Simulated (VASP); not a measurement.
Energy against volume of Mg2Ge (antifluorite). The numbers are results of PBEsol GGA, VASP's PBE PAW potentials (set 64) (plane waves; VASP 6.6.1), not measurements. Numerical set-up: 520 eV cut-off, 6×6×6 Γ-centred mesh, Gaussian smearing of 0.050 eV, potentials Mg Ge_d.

```json
[
 {"V (Å³/atom)": "20.799", "E (eV/atom)": "-3.07005"},
 {"V (Å³/atom)": "21.442", "E (eV/atom)": "-3.07327"},
 {"V (Å³/atom)": "22.085", "E (eV/atom)": "-3.07006"},
 {"V (Å³/atom)": "22.728", "E (eV/atom)": "-3.06133"}
]
```

Q: Fit these four points and predict the energy of the run at 20.155 Å³/atom.

A: A cubic in V^(−2/3), the third-order Birch-Murnaghan form, passes through the four points with V0 = 21.43 Å³/atom and B0 = 53 GPa, and gives -3.0593 eV/atom there. The run gave -3.0594 eV/atom, -0.0 meV/atom from the fit; all five points give B0 = 53 GPa.

The compound is Mg2Ge in the antifluorite structure. It was relaxed first.
